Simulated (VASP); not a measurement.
Output of a VASP run:

File OUTCAR:
```
 ion  position               nearest neighbor table
   1  0.000  0.500  0.251-  22 1.83  22 1.83
   2  0.000  0.000  0.355-  21 1.82  24 2.03  24 2.03
   3  0.500  0.813  0.286-  21 1.96  21 1.96  22 2.06
   4  0.500  0.187  0.286-  21 1.96  21 1.96  22 2.06
   5  0.000  0.500  0.333-  23 1.87  22 2.11  22 2.11
   6  0.000  0.500  0.459-  26 1.96  26 1.96  23 2.13
   7  0.500  0.300  0.395-  24 1.97  23 1.99  23 1.99
   8  0.500  0.700  0.395-  24 1.97  23 1.99  23 1.99
   9  0.000  0.000  0.436-  24 1.91  24 1.91  25 2.02
  10  0.000  0.000  0.564-  28 1.91  28 1.91  25 2.02
  11  0.500  0.809  0.500-  25 1.94  25 1.94  26 2.03
  12  0.500  0.191  0.500-  25 1.94  25 1.94  26 2.03
  13  0.000  0.500  0.541-  26 1.96  26 1.96  27 2.13
  14  0.000  0.500  0.667-  27 1.87  30 2.11  30 2.11
  15  0.500  0.300  0.605-  28 1.97  27 1.99  27 1.99
  16  0.500  0.700  0.605-  28 1.97  27 1.99  27 1.99
  17  0.000  0.000  0.645-  29 1.82  28 2.03  28 2.03
  18  0.500  0.813  0.714-  29 1.96  29 1.96  30 2.06
  19  0.500  0.187  0.714-  29 1.96  29 1.96  30 2.06
  20  0.000  0.500  0.749-  30 1.83  30 1.83
  21  0.000  0.000  0.297-   2 1.82   3 1.96   4 1.96   3 1.96   4 1.96
  22  0.500  0.500  0.285-   1 1.83   1 1.83   4 2.06   3 2.06   5 2.11   5 2.11
  23  0.000  0.500  0.392-   5 1.87   7 1.99   8 1.99   7 1.99   8 1.99   6 2.13
  24  0.500  0.000  0.398-   9 1.91   9 1.91   7 1.97   8 1.97   2 2.03   2 2.03
  25  0.000  0.000  0.500-  11 1.94  12 1.94  11 1.94  12 1.94   9 2.02  10 2.02
  26  0.500  0.500  0.500-   6 1.96  13 1.96   6 1.96  13 1.96  12 2.03  11 2.03
  27  0.000  0.500  0.608-  14 1.87  15 1.99  16 1.99  15 1.99  16 1.99  13 2.13
  28  0.500  0.000  0.602-  10 1.91  10 1.91  16 1.97  15 1.97  17 2.03  17 2.03
  29  0.000  0.000  0.703-  17 1.82  18 1.96  19 1.96  18 1.96  19 1.96
  30  0.500  0.500  0.715-  20 1.83  20 1.83  18 2.06  19 2.06  14 2.11  14 2.11
  LATTYP: Found a simple orthorhombic cell.
 ALAT       =     2.9698415517
 B/A-ratio  =     2.2122906144
 C/A-ratio  =    10.6429025500
 Subroutine PRICEL returns:
 Original cell was already a primitive cell.
 Subroutine GETGRP returns: Found  8 space group operations
The static configuration has the point symmetry D_2h.
The dynamic configuration has the point symmetry D_2h.
 Subroutine INISYM returns: Found  8 space group operations
 Subroutine IBZKPT returns following result:
 Found      8 irreducible k-points:

 Following reciprocal coordinates:
            Coordinates               Weight
  0.000000  0.000000  0.000000      1.000000
  0.142857  0.000000  0.000000      2.000000
  0.285714  0.000000  0.000000      2.000000
  0.428571  0.000000  0.000000      2.000000
  0.000000  0.333333  0.000000      2.000000
  0.142857  0.333333  0.000000      4.000000
  0.285714  0.333333  0.000000      4.000000
  0.428571  0.333333  0.000000      4.000000
   k-points           NKPTS =      8   k-points in BZ     NKDIM =      8   number of bands    NBANDS=    144
   number of dos      NEDOS =    301   number of ions     NIONS =     30
   total plane-waves  NPLWV =  96768
   dimension x,y,z NGX =    16 NGY =   36 NGZ =  168
   dimension x,y,z NGXF=    32 NGYF=   72 NGZF=  336
   ions per type =              20  10
   PREC   = normal    normal or accurate (medium, high low for compatibility)
   ISTART =      1    job   : 0-new  1-cont  2-samecut
   ICHARG =      0    charge: 1-file 2-atom 10-const
   ISPIN  =      1    spin polarized calculation?
   LNONCOLLINEAR =      F non collinear calculations
   LSORBIT =      F    spin-orbit coupling
   INIWAV =      1    electr: 0-lowe 1-rand  2-diag
   ENCUT  =  450.0 eV  33.07 Ry    5.75 a.u.   5.14 11.36 54.67*2*pi/ulx,y,z
   NELM   =    100;   NELMIN=  4; NELMDL=  0     # of ELM steps
   EDIFF  = 0.1E-05   stopping-criterion for ELM
   LREAL  =      T    real-space projection
   NLSPLINE    = F    spline interpolate recip. space projectors
   LMAXMIX     =    4 max onsite mixed and CHGCAR
   VOSKOWN=      0    Vosko Wilk Nusair interpolation
   EDIFFG = 0.1E-04   stopping-criterion for IOM
   NSW    =      0    number of steps for IOM
   NBLOCK =      1;   KBLOCK =      1    inner block; outer block
   IBRION =     -1    ionic relax: 0-MD 1-quasi-New 2-CG
   NFREE  =      0    steps in history (QN), initial steepest desc. (CG)
   ISIF   =      2    stress and relaxation
...
```

### OSZICAR
```
       N       E                     dE             d eps       ncg     rms          rms(c)
DAV:   1    -0.267183741528E+03   -0.26718E+03   -0.92073E-05  3256   0.325E-02    0.223E-02
DAV:   2    -0.267183737190E+03    0.43377E-05   -0.14690E-04  3232   0.412E-02    0.163E-02
DAV:   3    -0.267183732760E+03    0.44303E-05   -0.26654E-05  3112   0.179E-02    0.245E-03
DAV:   4    -0.267183732798E+03   -0.38253E-07   -0.10484E-06  1600   0.352E-03
   1 F= -.26718373E+03 E0= -.26718373E+03  d E =-.323563E-21
```

OUTCAR:
```
------------------------ aborting loop because EDIFF is reached ----------------------------------------
  FORCE on cell =-STRESS in cart. coord.  units (eV):
  Direction    XX          YY          ZZ          XY          YZ          ZX
  --------------------------------------------------------------------------------------
  Total       -6.2560730     -5.2055609     -3.8440383      0.0000000      0.0000000      0.0000000
  in kB      -16.2521302    -13.5230923     -9.9861063      0.0000000      0.0000000      0.0000000
  external PRESSURE =     -13.2537763 kB  Pullay stress =       0.0000000 kB
  volume of cell :      616.74
      direct lattice vectors                 reciprocal lattice vectors
     2.969841552  0.000000000  0.000000000     0.336718300  0.000000000  0.000000000
     0.000000000  6.570152591  0.000000000     0.000000000  0.152203467  0.000000000
     0.000000000  0.000000000 31.607734224     0.000000000  0.000000000  0.031637826
 POSITION                                       TOTAL-FORCE (eV/Angst)
 -----------------------------------------------------------------------------------
      0.00000      3.28508      7.93645        -0.000000     -0.000000      0.025100
      0.00000      0.00000     11.20630        -0.000000     -0.000000     -0.008759
      1.48492      5.34177      9.05238        -0.000000     -0.002752     -0.003607
      1.48492      1.22839      9.05238        -0.000000      0.002752     -0.003607
      0.00000      3.28508     10.51099         0.000000     -0.000000     -0.006929
      0.00000      3.28508     14.51943        -0.000000     -0.000000     -0.003218
      1.48492      1.97232     12.49939        -0.000000     -0.009236     -0.018618
      1.48492      4.59783     12.49939         0.000000      0.009236     -0.018618
      0.00000      0.00000     13.78124        -0.000000     -0.000000      0.002092
      0.00000      0.00000     17.82649         0.000000     -0.000000     -0.002092
      1.48492      5.31486     15.80387        -0.000000     -0.002225     -0.000000
      1.48492      1.25529     15.80387        -0.000000      0.002225     -0.000000
      0.00000      3.28508     17.08830         0.000000     -0.000000      0.003218
      0.00000      3.28508     21.09675        -0.000000     -0.000000      0.006929
      1.48492      1.97232     19.10835        -0.000000     -0.009236      0.018618
      1.48492      4.59783     19.10835        -0.000000      0.009236      0.018618
      0.00000      0.00000     20.40144        -0.000000     -0.000000      0.008759
      1.48492      5.34177     22.55535        -0.000000     -0.002752      0.003607
      1.48492      1.22839     22.55535        -0.000000      0.002752      0.003607
      0.00000      3.28508     23.67129        -0.000000     -0.000000     -0.025100
      0.00000      0.00000      9.38386        -0.000000     -0.000000      0.008197
      1.48492      3.28508      9.01155        -0.000000     -0.000000      0.021680
      0.00000      3.28508     12.38506        -0.000000     -0.000000      0.013218
      1.48492      0.00000     12.58597        -0.000000     -0.000000     -0.015931
      0.00000      0.00000     15.80387        -0.000000     -0.000000     -0.000000
      1.48492      3.28508     15.80387        -0.000000     -0.000000     -0.000000
      0.00000      3.28508     19.22267        -0.000000     -0.000000     -0.013218
      1.48492      0.00000     19.02177        -0.000000     -0.000000      0.015931
      0.00000      0.00000     22.22387         0.000000     -0.000000     -0.008197
      1.48492      3.28508     22.59618        -0.000000     -0.000000     -0.021680
 -----------------------------------------------------------------------------------
    total drift:                                0.000000      0.000000      0.000000
  FREE ENERGIE OF THE ION-ELECTRON SYSTEM (eV)
  ---------------------------------------------------
  free  energy   TOTEN  =      -267.1837327978 eV

  energy  without entropy=     -267.1837327978  energy(sigma->0) =     -267.18373280

 total charge

# of ion       s       p       d       tot
------------------------------------------
    1        1.600   3.438   0.000   5.037
    2        1.582   3.508   0.000   5.091
    3        1.579   3.483   0.000   5.062
    4        1.579   3.483   0.000   5.062
    5        1.579   3.466   0.000   5.045
    6        1.580   3.468   0.000   5.048
    7        1.580   3.488   0.000   5.068
    8        1.580   3.488   0.000   5.068
    9        1.585   3.510   0.000   5.095
   10        1.585   3.510   0.000   5.095
   11        1.583   3.493   0.000   5.076
   12        1.583   3.493   0.000   5.076
   13        1.580   3.468   0.000   5.048
   14        1.579   3.466   0.000   5.045
...
```
(Selected blocks of OUTCAR.)

POSCAR:
```
TiO2(110) slab
1
    2.9698415517     0.0000000000     0.0000000000
    0.0000000000     6.5701525912     0.0000000000
    0.0000000000     0.0000000000    31.6077342238
O Ti
20 10
Direct
  0.0000000000   0.5000000000   0.2510919407
  0.0000000000   0.0000000000   0.3545428588
  0.5000000000   0.8130351582   0.2863977783
  0.5000000000   0.1869648418   0.2863977783
  0.0000000000   0.5000000000   0.3325447796
  0.0000000000   0.5000000000   0.4593632558
  0.5000000000   0.3001940928   0.3954533983
  0.5000000000   0.6998059072   0.3954533983
  0.0000000000   0.0000000000   0.4360085404
  0.0000000000   0.0000000000   0.5639914596
  0.5000000000   0.8089407196   0.5000000000
  0.5000000000   0.1910592804   0.5000000000
  0.0000000000   0.5000000000   0.5406367442
  0.0000000000   0.5000000000   0.6674552204
  0.5000000000   0.3001940928   0.6045466017
  0.5000000000   0.6998059072   0.6045466017
  0.0000000000   0.0000000000   0.6454571412
  0.5000000000   0.8130351582   0.7136022217
  0.5000000000   0.1869648418   0.7136022217
  0.0000000000   0.5000000000   0.7489080593
  0.0000000000   0.0000000000   0.2968849380
  0.5000000000   0.5000000000   0.2851059309
  0.0000000000   0.5000000000   0.3918364522
  0.5000000000   0.0000000000   0.3981926522
  0.0000000000   0.0000000000   0.5000000000
  0.5000000000   0.5000000000   0.5000000000
  0.0000000000   0.5000000000   0.6081635478
  0.5000000000   0.0000000000   0.6018073478
  0.0000000000   0.0000000000   0.7031150620
  0.5000000000   0.5000000000   0.7148940691
```

Q: Reconstruct the remaining input files.

A: This is not unique; one that fits is the input of the run itself, PBE GGA, plane waves, VASP's PBE PAW potentials (set 64).

File KPOINTS:
```
Automatic mesh
0
Gamma
 7 3 1
0 0 0
```

**INCAR**
```
SYSTEM = TiO2(110) slab
PREC = Normal
ENCUT = 450
EDIFF = 1E-6
NELM = 100
ALGO = Normal
LREAL = Auto
LASPH = .TRUE.
ISMEAR = 0
SIGMA = 0.05
GGA = PE
LMAXMIX = 4
LWAVE = .FALSE.
LCHARG = .FALSE.
NELMIN = 4
LDIPOL = .TRUE.
IDIPOL = 3
DIPOL = 0.5 0.5 0.5
LVHAR = .TRUE.
LORBIT = 11
```

POTCAR, in this order: O Ti_sv (PBE.64 set). Program: vasp_std. Read from the step before: WAVECAR.

At this cut-off the stress carries a Pulay error, which pulls relaxed volumes low.

The cell is a thin slab with vacuum, built from TiO2 (rutile): (110) face.
